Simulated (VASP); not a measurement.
Output of a VASP run:

File OSZICAR:
```
...
DAV:   6    -0.172254081878E+03   -0.17522E-04   -0.24498E-03  2616   0.208E-01    0.634E-02
DAV:   7    -0.172254075104E+03    0.67731E-05   -0.22555E-04  2544   0.608E-02    0.563E-02
DAV:   8    -0.172254064987E+03    0.10117E-04   -0.65343E-05  1832   0.310E-02    0.372E-02
DAV:   9    -0.172254059652E+03    0.53357E-05   -0.28857E-05  1848   0.231E-02
   6 F= -.17225406E+03 E0= -.17225327E+03  d E =-.383879E-01
       N       E                     dE             d eps       ncg     rms          rms(c)
DAV:   1    -0.172254485336E+03   -0.42035E-03   -0.12702E+00  2160   0.462E+00    0.967E-01
DAV:   2    -0.172257723497E+03   -0.32382E-02   -0.34980E-02  2616   0.696E-01    0.545E-01
DAV:   3    -0.172258400099E+03   -0.67660E-03   -0.91703E-03  2856   0.385E-01    0.315E-01
DAV:   4    -0.172268621328E+03   -0.10221E-01   -0.10654E-01  2984   0.132E+00    0.401E-01
DAV:   5    -0.172257425015E+03    0.11196E-01   -0.61495E-02  3128   0.101E+00    0.535E-02
DAV:   6    -0.172257521502E+03   -0.96487E-04   -0.10830E-03  2624   0.105E-01    0.460E-02
DAV:   7    -0.172257508200E+03    0.13302E-04   -0.84984E-05  2400   0.371E-02    0.383E-02
DAV:   8    -0.172257508707E+03   -0.50735E-06   -0.11642E-05  1576   0.130E-02
   7 F= -.17225751E+03 E0= -.17225746E+03  d E =-.344906E-02
       N       E                     dE             d eps       ncg     rms          rms(c)
DAV:   1    -0.172257215436E+03    0.29276E-03   -0.27259E-01  2160   0.214E+00    0.445E-01
DAV:   2    -0.172257931353E+03   -0.71592E-03   -0.76307E-03  2616   0.326E-01    0.252E-01
DAV:   3    -0.172258221728E+03   -0.29037E-03   -0.33847E-03  2928   0.232E-01    0.153E-01
DAV:   4    -0.172259978409E+03   -0.17567E-02   -0.23994E-02  2808   0.632E-01    0.176E-01
DAV:   5    -0.172257864112E+03    0.21143E-02   -0.11544E-02  2872   0.450E-01    0.259E-02
DAV:   6    -0.172257880768E+03   -0.16655E-04   -0.20549E-04  2560   0.486E-02    0.204E-02
DAV:   7    -0.172257879162E+03    0.16058E-05   -0.15235E-05  1632   0.161E-02
   8 F= -.17225788E+03 E0= -.17225820E+03  d E =-.381951E-02
       N       E                     dE             d eps       ncg     rms          rms(c)
DAV:   1    -0.172256244610E+03    0.16362E-02   -0.58388E-01  2160   0.315E+00    0.802E-01
DAV:   2    -0.172258556838E+03   -0.23122E-02   -0.25348E-02  2600   0.632E-01    0.255E-01
DAV:   3    -0.172261682320E+03   -0.31255E-02   -0.33966E-02  2936   0.741E-01    0.262E-01
DAV:   4    -0.172258466467E+03    0.32159E-02   -0.28612E-02  3088   0.702E-01    0.133E-01
DAV:   5    -0.172258354706E+03    0.11176E-03   -0.72248E-04  2528   0.119E-01    0.710E-02
DAV:   6    -0.172258341464E+03    0.13242E-04   -0.21357E-04  2768   0.677E-02    0.416E-02
DAV:   7    -0.172258347168E+03   -0.57045E-05   -0.53404E-05  2216   0.295E-02
   9 F= -.17225835E+03 E0= -.17225902E+03  d E =-.468006E-03
       N       E                     dE             d eps       ncg     rms          rms(c)
DAV:   1    -0.172258245123E+03    0.96341E-04   -0.63866E-02  2160   0.104E+00    0.268E-01
DAV:   2    -0.172258502670E+03   -0.25755E-03   -0.28141E-03  2608   0.211E-01    0.835E-02
DAV:   3    -0.172258891052E+03   -0.38838E-03   -0.41865E-03  2952   0.260E-01    0.892E-02
DAV:   4    -0.172258483616E+03    0.40744E-03   -0.33962E-03  2656   0.238E-01    0.440E-02
DAV:   5    -0.172258476005E+03    0.76112E-05   -0.63468E-05  2032   0.350E-02
  10 F= -.17225848E+03 E0= -.17225904E+03  d E =-.596843E-03
```

**OUTCAR**
```
------------------------ aborting loop because EDIFF is reached ----------------------------------------
  FORCE on cell =-STRESS in cart. coord.  units (eV):
  Direction    XX          YY          ZZ          XY          YZ          ZX
  --------------------------------------------------------------------------------------
  Total       -6.4622433     -6.4622433     -1.3453355      0.0000000      0.0000000     -0.0000000
  in kB      -30.3487732    -30.3487732     -6.3181280      0.0000000      0.0000000     -0.0000000
  external PRESSURE =     -22.3385582 kB  Pullay stress =       0.0000000 kB
  volume of cell :      341.16
      direct lattice vectors                 reciprocal lattice vectors
     3.206295737  0.000000000  0.000000000     0.311886389  0.000000000  0.000000000
     0.000000000  3.206295737  0.000000000     0.000000000  0.311886389  0.000000000
     0.000000000  0.000000000 33.185288233     0.000000000  0.000000000  0.030133835
 POSITION                                       TOTAL-FORCE (eV/Angst)
 -----------------------------------------------------------------------------------
      0.00000      1.60315      8.77224         0.000000      0.000000      0.011394
      1.60315      0.00000     10.92863         0.000000      0.000000      0.010437
      0.00000      1.60315     13.16733         0.000000      0.000000     -0.006972
      1.60315      0.00000     15.49007         0.000000      0.000000      0.013132
      0.00000      1.60315     17.69522         0.000000      0.000000     -0.013132
      1.60315      0.00000     20.01796        -0.000000      0.000000      0.006972
      0.00000      1.60315     22.25666         0.000000      0.000000     -0.010437
      1.60315      0.00000     24.41305         0.000000      0.000000     -0.011394
      0.00000      1.60315     10.91454         0.000000      0.000000      0.008403
      1.60315      0.00000      8.57023        -0.000000      0.000000     -0.004862
      0.00000      1.60315     15.41902         0.000000      0.000000      0.017662
      1.60315      0.00000     13.21812        -0.000000      0.000000      0.001397
      0.00000      1.60315     19.96717         0.000000     -0.000000     -0.001397
      1.60315      0.00000     17.76627         0.000000      0.000000     -0.017662
      0.00000      1.60315     24.61506        -0.000000      0.000000      0.004862
      1.60315      0.00000     22.27075         0.000000      0.000000     -0.008403
 -----------------------------------------------------------------------------------
    total drift:                                0.000000      0.000000      0.000000
  FREE ENERGIE OF THE ION-ELECTRON SYSTEM (eV)
  ---------------------------------------------------
  free  energy   TOTEN  =      -172.2584760047 eV

  energy  without entropy=     -172.2601804349  energy(sigma->0) =     -172.25904415

 reached required accuracy - stopping structural energy minimisation
```
(Selected blocks of OUTCAR.)

### POSCAR
```
HfN(100) slab
1
    3.2062957371     0.0000000000     0.0000000000
    0.0000000000     3.2062957371    -0.0000000000
   -0.0000000000    -0.0000000000    33.1852882333
Hf N
8 8
Direct
  0.0000000000   0.5000000000   0.2608830000
  0.5000000000   0.0000000000   0.3292020000
  0.0000000000   0.5000000000   0.3975210000
  0.5000000000   0.0000000000   0.4658400000
  0.0000000000   0.5000000000   0.5341600000
  0.5000000000   0.0000000000   0.6024790000
  0.0000000000   0.5000000000   0.6707980000
  0.5000000000   0.0000000000   0.7391170000
  0.0000000000   0.5000000000   0.3292020000
  0.5000000000   0.0000000000   0.2608830000
  0.0000000000   0.5000000000   0.4658400000
  0.5000000000   0.0000000000   0.3975210000
  0.0000000000   0.5000000000   0.6024790000
  0.5000000000   0.0000000000   0.5341600000
  0.0000000000   0.5000000000   0.7391170000
  0.5000000000   0.0000000000   0.6707980000
```

Q: Reconstruct the remaining input files.

A: One answer among several that fit: the input of the run itself, PBE GGA, plane waves, VASP's PBE PAW potentials (set 64).

### INCAR
```
SYSTEM = HfN(100) slab
PREC = Normal
ENCUT = 450
EDIFF = 1E-5
NELM = 100
ALGO = Normal
LREAL = .FALSE.
LASPH = .TRUE.
ISMEAR = 1
SIGMA = 0.1
GGA = PE
LMAXMIX = 6
LWAVE = .TRUE.
LCHARG = .FALSE.
NELMIN = 4
LDIPOL = .TRUE.
IDIPOL = 3
DIPOL = 0.5 0.5 0.5
IBRION = 2
ISIF = 2
NSW = 50
EDIFFG = -0.03
```

File KPOINTS:
```
Regular mesh
0
G
9 9 1
0 0 0
```

POTCAR, in this order: Hf_pv N (PBE.64 set). Program: vasp_std.

At this cut-off the stress carries a Pulay error, which pulls relaxed volumes low.

The cell is a thin slab with vacuum, built from HfN (rock salt): (100) face.
